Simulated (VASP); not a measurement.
These are PBE GGA, VASP's PBE PAW potentials (set 64) (plane waves; VASP) values and carry that method's errors.

The input files of a VASP run:

### POSCAR
```
GaSb(110) slab
1
    6.2177892076     0.0000000000     0.0000000000
    0.0000000000     4.3966405404     0.0000000000
    0.0000000000     0.0000000000    28.4795682329
Ga Sb
6 6
Direct
  0.9434889955   0.0000000000   0.6754016836
  0.5217878477   0.5000000000   0.6198019883
  0.0158132022   0.0000000000   0.5371393159
  0.5158132022   0.5000000000   0.4628606841
  0.0217878477   0.0000000000   0.3801980117
  0.4434889955   0.5000000000   0.3245983164
  0.2698151165   0.0000000000   0.6147006344
  0.7345472913   0.5000000000   0.7029954383
  0.2645475467   0.0000000000   0.4596369766
  0.7645475467   0.5000000000   0.5403630234
  0.2345472913   0.0000000000   0.2970045617
  0.7698151165   0.5000000000   0.3852993656
```

File KPOINTS:
```
Automatic mesh
0
Gamma
4 5 1
0 0 0
```

### INCAR
```
ALGO = Normal
DIPOL = 0.5 0.5 0.5
EDIFF = 1E-6
ENCUT = 400
GGA = PE
IDIPOL = 3
ISMEAR = 0
LASPH = T
LCHARG = F
LDIPOL = T
LMAXMIX = 4
LORBIT = 11
LREAL = F
LVHAR = T
LWAVE = F
NELM = 100
NELMIN = 4
PREC = Normal
SIGMA = 0.05
SYSTEM = GaSb(110) slab
```

POTCAR, in this order: Ga_d Sb (PBE.64 set). Program: vasp_std. Read from the step before: WAVECAR.

What will the output report for the number of irreducible k-points (NKPTS), largest plane-wave count, number of space-group operations, FFT grid (NGX, NGY, NGZ)?

- number of irreducible k-points (NKPTS): 9
- largest plane-wave count: 14190
- number of space-group operations: 4
- FFT grid (NGX, NGY, NGZ): 30 × 24 × 140

The cell is a thin slab with vacuum, built from GaSb (zinc blende): (110) face.
